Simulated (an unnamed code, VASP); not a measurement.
# GeSe: VASP beside the unnamed code

Aim: how closely do two programs agree when they are given the same cell, functional and k mesh? The cell is generated by rule, not measured, and may not be a known phase. The cell is taken from a series of runs on this material, whose earlier steps may have relaxed, scaled, displaced or heated it; both programs get it as it stands.

Calculated with the unnamed code; plane waves, with VASP 6.6.1 beside it; PBEsol.

The structure was built from a prototype and need not be the compound's stable phase.

In doubt: the program warns that the response may not be converged on this k-mesh, which bears on the force constants and all frequencies.

## 1. Set-up

Symmetry: I4mm, No. 107, tetragonal system. The conventional cell has a = 3.938 Å, b = 3.938 Å, c = 5.612 Å, α = 90.00°, β = 90.00°, γ = 90.00°. Ge has 6 Se at 2.61 to 3.00 Å nearest. Nearest to Se lie 6 Ge at 2.61 to 3.00 Å. Farther neighbours and most contacts between anions are not listed.

## 2. The unnamed code: zone-centre phonons, PBEsol

The unnamed code runs on its default PAW (the set named soft_2) files.

Second derivatives magnify differences that forces hide, and they need a tight electronic threshold.

input.yaml reads:

```yaml
crystal:
  lattice:
    - [-1.9690069959, 1.9690069959, 2.8058110715]
    - [1.9690069959, -1.9690069959, 2.8058110715]
    - [1.9690069959, 1.9690069959, -2.8058110715]
  atoms:
    - { symbol: Ge, position: [0.892684879, 0.892684879, 0.0] }
    - { symbol: Se, position: [0.357315121, 0.357315121, 0.0] }
kpoints:
  mp_grid: { grid: [8, 8, 8] }
hamiltonian:
  xc: pbesol
scf:
  occupations: { method: fixed }
output:
  eigenvalues: true
phonons:
  method: dfpt
  dielectric: true
  rigid_motions: translations
```

Started as:

```bash
$ dft run input.yaml --threads 4 --pin off --max-ram 7168MiB --backend cpu --events-out ev --progress --plain --runs-dir out
```

Numbers of over 12 decimals in the logs are rounded to 6 here.

The log of the run:

```text
Engine: dft, aarch64-unknown-linux-gnu
Pseudopotentials: kind: paw
Pseudopotential: Ge, paw, valence charge 14, recommended cutoff 420 eV (normal), Ge.paw
Pseudopotential: Se, paw, valence charge 16, recommended cutoff 420 eV (normal), Se.paw
Functional definition: PBEsol
  exchange = pbesol_x
  correlation = pbesol_c
Crystal: 2 atoms, lattice volume = 43.512 Å³
Basis set: ecut = 420 eV, 869 PW (Γ), exchange–correlation on 54×54×54 points (8 copies of the dense FFT grid, shifted against one another)
Bands: 19, of which v1, the nominal top of the filled ones, is band 15 counted from 1 (14 counted from 0)
Symmetry: 8 space group operations
k-points: 150 of 512 (irreducible under 2 space group operations, time reversal used)
Non-local potential: Ge, projectors of the file, l = 0: 2, l = 1: 2, l = 2: 3, l = 3: 1
Non-local potential: Se, projectors of the file, l = 0: 2, l = 1: 2, l = 2: 3, l = 3: 1
PAW form: soft (Blöchl's): semilocal exchange-correlation on the pseudo side does not see the compensation charge
PAW frozen core: Ge, regenerated for the run's functional, and the local potential with it (the file was generated under x = pbe(κ = 0.804, μ = 0.219515), c = pbe(β = 0.066725))
PAW frozen core: Se, regenerated for the run's functional, and the local potential with it (the file was generated under x = pbe(κ = 0.804, μ = 0.219515), c = pbe(β = 0.066725))
PAW one-centre angular grid: Ge, 590 points (default); XC on 64 Gauss nodes
PAW one-centre angular grid: Se, 590 points (default); XC on 64 Gauss nodes
Initial density: superposition of atomic densities (neutral atoms: chi_scale 0, normalization atom), corrected by the library's trained network
Initial wavefunctions: pseudopotential atomic-orbital guess
Functional: x = pbesol(κ = 0.804, μ = 0.123457), c = pbesol(β = 0.046)
SCF iter   1: F=—  HF=-9678.196748 eV  |F-HF|=—  |Δ(HF+E_count)|=         —  Δρ=1.67e-3  dr2=1.30e-3  ethr=1.77e-3  ⟨swp⟩=4.0  Hψ=11171  notcnv=0  defer=172
preconditioner: auto → none  [insulator: Δε(μ)=0.698 eV  Ē_g=19.581 eV  n_scr=14 (ndim 8)  ℏωp=25.2 eV  f_vac=0.009  ε∞_Penn≈2.7]
SCF iter   2: F=—  HF=-9678.195631 eV  |F-HF|=—  |Δ(HF+E_count)|=   1.12e-3  Δρ=8.30e-4  dr2=1.86e-4  ethr=4.32e-6  ⟨swp⟩=3.0  Hψ=6603  notcnv=0  defer=297
SCF iter   3: F=—  HF=-9678.195667 eV  |F-HF|=—  |Δ(HF+E_count)|=   3.60e-5  Δρ=3.03e-4  dr2=3.95e-5  ethr=6.19e-7  ⟨swp⟩=2.0  Hψ=4512  notcnv=0  defer=245
SCF iter   4: F=—  HF=-9678.195668 eV  |F-HF|=—  |Δ(HF+E_count)|=   1.32e-6  Δρ=1.31e-4  dr2=3.93e-6  ethr=1.32e-7  ⟨swp⟩=2.0  Hψ=4342  notcnv=0  defer=54
SCF iter   5: F=—  HF=-9678.195670 eV  |F-HF|=—  |Δ(HF+E_count)|=   1.55e-6  Δρ=1.95e-5  dr2=1.12e-7  ethr=1.31e-8  ⟨swp⟩=2.0  Hψ=3428  notcnv=0
SCF iter   6: F=—  HF=-9678.195670 eV  |F-HF|=—  |Δ(HF+E_count)|=   1.76e-7  Δρ=4.82e-6  dr2=3.82e-9  ethr=3.74e-10  ⟨swp⟩=2.0  Hψ=4350  notcnv=0
SCF iter   7: F=—  HF=-9678.195670 eV  |F-HF|=—  |Δ(HF+E_count)|=   3.52e-9  Δρ=6.18e-7  dr2=8.18e-11  ethr=1.00e-12  ⟨swp⟩=4.9  Hψ=16706  notcnv=0
SCF iter   8: F=-9678.195670 eV  HF=-9678.195670 eV  |F-HF|=9.09e-12  |Δ(HF+E_count)|=  2.36e-11  Δρ=1.31e-7  dr2=3.06e-12  ethr=1.00e-12  ⟨swp⟩=5.1  Hψ=12471  notcnv=0
SCF 1 converged in 8 iterations: F = -9678.195670 eV  dr2 = 3.06e-12
  greatest PAW one-centre occupation: 1.000 electrons in one spin orbital (limit 2), on the Se atom at site 1 (counted from 0), in its partial waves of l = 2
NSCF: frozen V_eff on 150 k-points
NSCF: frozen V_eff on 20 k-points
DFPT response loops at Γ: preconditioner auto → none (the input reference at scf.mixing.eps_inf says where Resta's filter doesn't serve); β = 0.50; Broyden in place of MSR1
── the response to a field inside a basis, on 18×18×22 k-points: an SCF that follows is theirs, and a resumed run solves both again ──
Bands: 16, of which v1, the nominal top of the filled ones, is band 15 counted from 1 (14 counted from 0)
k-points: 1881 of 7128 (irreducible under 2 space group operations, time reversal used)
Initial density: handed on by an earlier stage of this run
Initial wavefunctions: pseudopotential atomic-orbital guess (no wavefunctions were taken with the density)
Eigensolver: Dense (1881 Hₖ)
SCF iter   1: F=—  HF=-9678.188652 eV  |F-HF|=—  |Δ(HF+E_count)|=         —  Δρ=2.58e-4  dr2=3.44e-5  ethr=1.00e-1
preconditioner: auto → none  [insulator: Δε(μ)=0.464 eV  Ē_g=17.459 eV  n_scr=14 (ndim 8)  ℏωp=25.2 eV  f_vac=0.006  ε∞_Penn≈3.1]
SCF iter   2: F=—  HF=-9678.188642 eV  |F-HF|=—  |Δ(HF+E_count)|=   1.03e-5  Δρ=1.05e-4  dr2=3.61e-6  ethr=1.15e-7
SCF iter   3: F=—  HF=-9678.188642 eV  |F-HF|=—  |Δ(HF+E_count)|=   1.42e-7  Δρ=3.35e-5  dr2=4.16e-7  ethr=1.20e-8
SCF iter   4: F=-9678.188642 eV  HF=-9678.188642 eV  |F-HF|=6.74e-8  |Δ(HF+E_count)|=   1.01e-8  Δρ=1.31e-5  dr2=7.44e-8  ethr=1.39e-9
SCF 1 converged in 4 iterations: F = -9678.188642 eV  dr2 = 7.44e-8
DFPT response loops at Γ: mixed as the last ones told, above
WARN: field response: inside a basis, on 18×18×22 points, no mesh in reach settles it: take ε∞, Z* and everything formed from them with what they may err, as stated (eps_inf_uncertainty, zstar_uncertainty_e), and compare with field_mesh: kpoints on a denser kpoints.mp_grid
WARN: field response: ε∞ stands inside a basis, on 18×18×22 points; the force constants stand on the 8×8×8 k-mesh, whose period is 5.51 times the interband length at k = (0.0000, -0.5000, 0.0000), direct gap 0.720 eV, under 14: take them and everything formed from them as unconverged, and compare with a denser kpoints.mp_grid
SCF converged after 8 iterations
Free energy (F): -9678.195670 eV
Harris-Foulkes:  -9678.195670 eV  (|F-HF|=9.09e-12)
Internal energy: -9678.195670 eV  (E = F + TS)
E sigma→0 (E₀):  -9678.195670 eV
Fermi energy:    9.570171 eV
--- Per-component energies (eV) ---
  E_band       = -501.369714
  E_kinetic    = 228.064734
  E_local      = -4526.377229  (includes V_loc(G=0)·N_el)
  E_nonlocal   = -177.120696
  E_hartree    = 2111.144057
  E_xc         = -178.380170
  E_vxc        = -162.716935  (∫ρ·V_xc dr)
  E_paw        = -3841.547512  (= ΣΔE_a)
  E_vpaw       = -85.507418  (= ΣTr[D̂ρ^β])
  E_aug_tail   = -0.000326  (compensation charges beyond the density's cutoff)
  E_ewald      = -3295.904916
  E_core_change = 1.926387  (= ΣΔE_core)
  E_smearing   = -0.000000  (= −TS)
  E_closure    = -0.000000  (closes the sum)
  Σ components = -9678.195670   (vs F -9678.195670, Δ=0.00e0)
--- Band table (eV; the first three rows and the last of 150) ---
  k-point 0: bands = [... 11 lower, 4.4482, 7.3644, 7.4704, 7.4704, 13.6199, 13.6199, 13.9309, 15.7069]
  k-point 1: bands = [... 11 lower, 3.5786, 6.9710, 7.0980, 8.7129, 11.6519, 13.4677, 14.0115, 15.3255]
  k-point 2: bands = [... 11 lower, 2.5248, 6.1562, 6.3577, 7.6830, 12.1961, 12.9644, 14.4816, 15.0563]
  k-point 149: bands = [... 11 lower, 1.9180, 3.8481, 5.5496, 5.5496, 12.4683, 15.6060, 15.6060, 16.9608]
--- Phonons (Γ-DFPT): 4 representative perturbations + reference, on 150 of 512 k-points (Σ response iterations 12) ---
  k mesh reduced under 2 symmetry operations, with k and −k counted as one. Each operation leaves every solved perturbation unchanged. A smaller set is not considered because the run solves the response to a homogeneous field
  ASR residual: 2.431e-5 → 0.000e0 eV/Å²; symmetrization residual: 6.878e-6 eV/Å²
  ASR residual per site (eV/Å²): 1.06e-5 2.43e-5
  Γ frequencies (cm⁻¹): -23.22 -23.22 0.00 0.00 0.00 119.31
  ε∞ (high-frequency dielectric tensor):
       52.625472    -0.000000     0.000000
       -0.000000    52.625472    -0.000000
        0.000000    -0.000000    37.723349
  softest optical mode at Γ: -23.22 cm⁻¹; the repairs (sum rule, projections) moved no ω² at Γ by more than (0.49 cm⁻¹)²
  Born effective charges Z* (e; rows j = field, columns β = displacement):
    site 0:
         6.33024   -0.00000    0.00000
        -0.00000    6.33024   -0.00000
         0.00000   -0.00000    4.96834
    site 1:
        -6.33024    0.00000   -0.00000
         0.00000   -6.33024    0.00000
        -0.00000    0.00000   -4.96834
  Z* charge neutrality: 9.353e-4 e pre-enforcement
  solved inside a basis spanned on kpoints, on 18×18×22 k-points, which do not settle them: ε∞ is read to err by 1.2e0, Z* by 1.4e-1 e (field_mesh: kpoints solves on kpoints); Z* is corrected for what the basis lacks
  optical modes at Γ without the LO–TO term, one row a degenerate level:
      ω (cm⁻¹)  modes    IR ((D/Å)²/amu)
        -23.22      2            48.8709
        119.31      1            15.0523
  optical modes at Γ + LO–TO along q̂ = [1.0000, 0.0000, 0.0000]:
      ω (cm⁻¹)  modes    IR ((D/Å)²/amu)
        -23.22      1            24.4355
        119.31      1            15.0523
        149.07      1            24.4355
  optical modes at Γ + LO–TO along q̂ = [0.0000, 1.0000, 0.0000]:
      ω (cm⁻¹)  modes    IR ((D/Å)²/amu)
        -23.22      1            24.4355
        119.31      1            15.0523
        149.07      1            24.4355
  optical modes at Γ + LO–TO along q̂ = [0.0000, 0.0000, 1.0000]:
      ω (cm⁻¹)  modes    IR ((D/Å)²/amu)
        -23.22      2            48.8709
        183.83      1            15.0523
```

The job ended after 5.4 min (4 threads of Arm Neoverse N1, shared host; peak memory 5.3 GiB).

[end of part 1 of 3]

[Lines on the potential files, build, host, timing and source positions are cut from VASP's logs without a mark.]

[Logs are printed without paths, hosts, clocks, repeated set-up lines and the standing remarks that a program may print on its own settings, such as how far it seeks lower states.]

[Hosts, paths, dates, database ids (printed as entryN), source tags and the programs' standing remarks are cut or masked in the printed files.]

[VASP runs that did not converge can be left out without a line of their own.]
